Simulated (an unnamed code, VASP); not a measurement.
# Cross-check of TeWS (1T WSTe monolayer) between VASP and the unnamed code, part 2 of 2

One calculation is typed for both programs; each brings its own data sets. How far apart do they land? Of the first pair: The structure shown is the start of the unnamed-code relaxation below; VASP solves that cell, so the two are compared at the walk's first step.

VASP 6.6.1 and the unnamed code.

So far: Set-up; the unnamed code: relaxation, PBE; VASP: single point, PBE, start cell, pair 1.

## 3. VASP: single point, PBE, start cell, pair 1 (continued)

Level of this step: PBE, no spin polarisation; plane waves and PAW (W, S, Te) (VASP).

Numbers of over 12 decimals in the logs are rounded to 6 here.

From OUTCAR (step 3):

```text
ion  position               nearest neighbor table
   1  0.000  0.000  0.511-   2 2.41   2 2.41   2 2.41   3 2.78   3 2.78   3 2.78
   2  0.333  0.667  0.601-   1 2.41   1 2.41   1 2.41
   3  0.667  0.333  0.388-   1 2.78   1 2.78   1 2.78

  LATTYP: Found a hexagonal cell.
 ALAT       =     3.3409920000
 C/A-ratio  =     4.8608317530

 Subroutine GETGRP returns: Found  6 space group operations
 (whereof  6 operations were pure point group operations)

The static configuration has the point symmetry C_3v.

 Found     10 irreducible k-points:

   k-points           NKPTS =     10   k-points in BZ     NKDIM =     10   number of bands    NBANDS=     15

   dimension x,y,z NGX =    28 NGY =   28 NGZ =  126
   dimension x,y,z NGXF=    56 NGYF=   56 NGZF=  252

   ENCUT  =  520.0 eV  38.22 Ry    6.18 a.u.   6.21  6.21 30.20*2*pi/ulx,y,z

   NELECT =      18.0000    total number of electrons

 k-points in reciprocal lattice and weights: Automatic mesh
   0.00000000  0.00000000  0.00000000       0.016
   0.12500000  0.00000000  0.00000000       0.094
   0.25000000  0.00000000  0.00000000       0.094
   0.37500000  0.00000000  0.00000000       0.094
   0.50000000  0.00000000  0.00000000       0.047
   0.12500000  0.12500000  0.00000000       0.094
   0.25000000  0.12500000  0.00000000       0.188
   0.37500000  0.12500000  0.00000000       0.188
   0.25000000  0.25000000  0.00000000       0.094
   0.37500000  0.25000000  0.00000000       0.094

 average (electrostatic) potential at core
       1 -45.9902       2 -91.8363       3 -94.7724

 E-fermi :   0.3580

 k-point     1 :       0.0000    0.0000    0.0000
  band No.  band energies     occupation
    ...
      5      -3.3665      2.00000
      6      -3.2764      2.00000
      7      -0.2674      1.99999
      8      -0.2674      1.99999
      9      -0.1318      1.99989
     10       1.3621      0.00000
     11       1.3621      0.00000
     12       3.5246      0.00000
     13       4.2241      0.00000
     14       4.2241      0.00000
    ...

 k-point     2 :       0.1250    0.0000    0.0000
  band No.  band energies     occupation
    ...
      5      -3.2909      2.00000
      6      -2.7013      2.00000
      7      -1.1885      2.00000
      8      -0.5912      2.00000
      9      -0.2582      1.99999
     10       1.1916      0.00000
     11       1.6319      0.00000
     12       3.1928      0.00000
     13       3.8924      0.00000
     14       3.9519      0.00000
    ...

 k-point     3 :       0.2500    0.0000    0.0000
  band No.  band energies     occupation
    ...
      5      -3.4419      2.00000
      6      -3.2551      2.00000
      7      -2.3701      2.00000
      8      -0.8238      2.00000
      9      -0.7781      2.00000
     10       0.8471      0.00011
     11       1.7027      0.00000
     12       3.1104      0.00000
     13       3.8155      0.00000
     14       4.7310      0.00000
    ...

  Total       -0.2311422     -0.2311422     -0.0617858      0.0000000      0.0000000     -0.0000000
  in kB       -2.3589691     -2.3589692     -0.6305674      0.0000000      0.0000000     -0.0000000
  external PRESSURE =      -1.7828352 kB  Pullay stress =       0.0000000 kB

  energy-cutoff  :      520.00
  volume of cell :      156.99
      direct lattice vectors                 reciprocal lattice vectors
     3.340992000  0.000000000  0.000000000     0.299312300  0.172808034  0.000000000
    -1.670496000  2.893384000  0.000000000     0.000000000  0.345616068  0.000000000
     0.000000000  0.000000000 16.240000000     0.000000000  0.000000000  0.061576355

 POSITION                                       TOTAL-FORCE (eV/Angst)
 -----------------------------------------------------------------------------------
      0.00000      0.00000      8.30492         0.000000      0.000000     -0.125113
     -0.00000      1.92892      9.75575        -0.000000     -0.000000      0.061825
      1.67050      0.96446      6.29934         0.000000      0.000000      0.063289
 -----------------------------------------------------------------------------------
    total drift:                               -0.000000     -0.000000      0.000163

  FREE ENERGIE OF THE ION-ELECTRON SYSTEM (eV)
  ---------------------------------------------------
  free  energy   TOTEN  =       -20.8403620369 eV

  energy  without entropy=      -20.8394230815  energy(sigma->0) =      -20.83989256

 total charge
# of ion       s       p       d       tot
------------------------------------------
    1        0.528   0.579   4.143   5.251
    2        1.353   2.344   0.000   3.697
    3        1.393   1.945   0.074   3.411
--------------------------------------------------
tot          3.273   4.868   4.217  12.359

[... 3 further parts left out ...]
```

This run has no spin polarisation, so a moment on W, if there is one, isn't seen. The data set W keeps the semicore shell frozen, which is cheaper and a little less accurate.

## 4. Differences

Known differences besides the potentials themselves: the data sets hold 36 valence electrons in the unnamed code (on its PAW soft_1 files) and 18 in VASP; the cutoff is 420 eV in the unnamed code and 520 eV in VASP. Total energies have different zeros and are not compared.

Forces (eV/Å; atoms numbered as in POSCAR):

```
atom       unnamed x, y, z          VASP x, y, z
  W1  0.000, 0.000, -0.121  0.000, 0.000, -0.125
  S2   0.000, 0.000, 0.119   0.000, 0.000, 0.062
 Te3   0.000, 0.000, 0.003   0.000, 0.000, 0.063
```

The forces differ by 28 meV/Å r.m.s., which is 54.2 % of the r.m.s. force of 0.051 eV/Å (both taken over all components). Where the cell holds vacuum, a pressure given here is an average over it and none of the material.

## 5. What the set-up changes

Further runs change the set-up of one program: the unnamed code's method, potentials or start, or VASP's data sets, cutoff or form of LDA. The table gives that difference for each run.

```
                                      run  r.m.s. force difference (meV/Å)
                                 as above                               28
VASP with the data sets W, S and Te_sv_GW                               28
```

## 6. The unnamed code: relaxation, PBE

This run makes the geometry at which the two programs are then compared.

The structure compared here is the end of the unnamed-code relaxation.

This is the run of step 2 again, met here at its other cell.

## 7. VASP: single point, PBE, cell relaxed in part, pair 2

The same cell, functional, mesh and smearing now go to VASP, with its own data sets.

File INCAR:

```
SYSTEM = TeWS
PREC = Accurate
ENCUT = 600
EDIFF = 1E-06
NELM = 120
ISMEAR = -1
SIGMA = 0.05
LREAL = .FALSE.
ALGO = Normal
GGA = PE
NBANDS = 15
LASPH = .TRUE.
LORBIT = 11
LWAVE = .FALSE.
LCHARG = .FALSE.
ISIF = 2
GGA_COMPAT = .FALSE.
EFERMI = MIDGAP
```

File POSCAR:

```
TeWS
1.0
    3.3352475064      0.0000000000      0.0000000000
   -1.6676237532      2.8884090684      0.0000000000
    0.0000000000      0.0000000000     16.2400000000
W S Te
1 1 1
Direct
    0.0000000000      0.0000000000      0.5111405806
    0.3333333333      0.6666666667      0.6012652692
    0.6666666667      0.3333333333      0.3875941602
```

File KPOINTS:

```
Automatic mesh
0
Gamma
8 8 1
0 0 0
```

PAW data sets: W, S and Te (PBE family, release 64).

Command:

```console
> mpirun -np 1 vasp_std
```

Log:

```text
[... set-up lines as in an earlier step ...]
 entering main loop
       N       E                     dE             d eps       ncg     rms          rms(c)
DAV:   1     0.115225295224E+03    0.11523E+03   -0.68453E+03   300   0.102E+03
DAV:   2    -0.103500819858E+02   -0.12558E+03   -0.11777E+03   486   0.183E+02
DAV:   3    -0.217313356605E+02   -0.11381E+02   -0.11218E+02   426   0.612E+01
DAV:   4    -0.219828010377E+02   -0.25147E+00   -0.25117E+00   393   0.108E+01
[...]
DAV:  21    -0.208420451786E+02   -0.16991E-05   -0.55091E-08   311   0.985E-04    0.969E-04
DAV:  22    -0.208420463405E+02   -0.11619E-05   -0.90833E-08   269   0.879E-04    0.275E-04
DAV:  23    -0.208420463876E+02   -0.47100E-07   -0.42775E-09   311   0.345E-04
   1 F= -.20842046E+02 E0= -.20841578E+02  d E =-.937466E-03
```

Hardware: 1 MPI rank of Intel Xeon Platinum 8375C at 2.90GHz (Ice Lake), shared host.

From OUTCAR (step 7):

```text
  Total       -0.2338093     -0.2338093     -0.2091217      0.0000000     -0.0000000     -0.0000000
  in kB       -2.3944161     -2.3944161     -2.1415931      0.0000000     -0.0000000     -0.0000000
  external PRESSURE =      -2.3101417 kB  Pullay stress =       0.0000000 kB

 POSITION                                       TOTAL-FORCE (eV/Angst)
 -----------------------------------------------------------------------------------
      0.00000      0.00000      8.30092         0.000000      0.000000      0.003550
     -0.00000      1.92561      9.76455         0.000000      0.000000     -0.058690
      1.66762      0.96280      6.29453        -0.000000     -0.000000      0.055140
 -----------------------------------------------------------------------------------
    total drift:                               -0.000000      0.000000      0.000031

  FREE ENERGIE OF THE ION-ELECTRON SYSTEM (eV)
  ---------------------------------------------------
  free  energy   TOTEN  =       -20.8420463876 eV

  energy  without entropy=      -20.8411089216  energy(sigma->0) =      -20.84157765

[... 1 part as in an earlier step ...]

[... 2 further parts left out ...]
[key lines of the parts left out:]
E-fermi :   0.3651
```

## 8. Differences

What differs besides the data sets and the points named for the pairs above, as far as they apply: the data sets hold 36 valence electrons in the unnamed code (on its PAW soft_1 files) and 18 in VASP; the cutoff is 420 eV in the unnamed code and 600 eV in VASP; the unnamed code's pressure holds a Pulay correction, VASP's none. Total energies have different zeros and are not compared.

The two programs side by side:

```
              quantity  unnamed  VASP  difference
        pressure (GPa)    0.01  -0.23       +0.24
gap on the k mesh (eV)   0.489  0.487      +0.003
```

Forces (eV/Å; atoms numbered as in POSCAR):

```
atom       unnamed x, y, z          VASP x, y, z
  W1   0.000, 0.000, 0.005   0.000, 0.000, 0.004
  S2   0.000, 0.000, 0.001  0.000, 0.000, -0.059
 Te3  0.000, 0.000, -0.006   0.000, 0.000, 0.055
```

The forces differ by 29 meV/Å r.m.s., where the r.m.s. force is 0.003 eV/Å in the unnamed code and 0.027 eV/Å in VASP: the atoms lie near their places of rest in the unnamed code, so a percentage would say little (all taken over all components). A gap on the mesh is an upper bound, since the band edges may lie between its points; neither run holds spin-orbit coupling, which can move the band edges of a compound of W. Where the cell holds vacuum, a pressure given here is an average over it and none of the material.

## 9. Summary of results

| Quantity | Value |
| --- | --- |
| r.m.s. force difference (single point, PBE, start cell, pair 1) | 28 meV/Å |
| r.m.s. force difference (single point, PBE, cell relaxed in part, pair 2) | 29 meV/Å |

The r.m.s. force difference is 29 meV/Å (single point, PBE, cell relaxed in part, pair 2), beyond the 12 meV/Å picked in this series as the mark of a large difference. The data sets hold unlike numbers of valence electrons (36 in the unnamed code and 18 in VASP), so part of the differences may come from the potentials. For single point, PBE, start cell, pair 1, no further run moves any of the tabulated differences by more than a quarter of its size. What causes the difference of the single point, PBE, cell relaxed in part, pair 2 pair stays open here. Such differences can come from data sets, numerical settings and the points named under the comparisons, not from the functional's error against experiment.

[Lines on the potential files, build, host, timing and source positions are cut from VASP's logs without a mark.]

[Logs are printed without paths, hosts, clocks, repeated set-up lines and the standing remarks that a program may print on its own settings, such as how far it seeks lower states.]

[Hosts, paths, dates, database ids (printed as entryN), source tags and the programs' standing remarks are cut or masked in the printed files.]

[VASP runs that did not converge can be left out without a line of their own.]
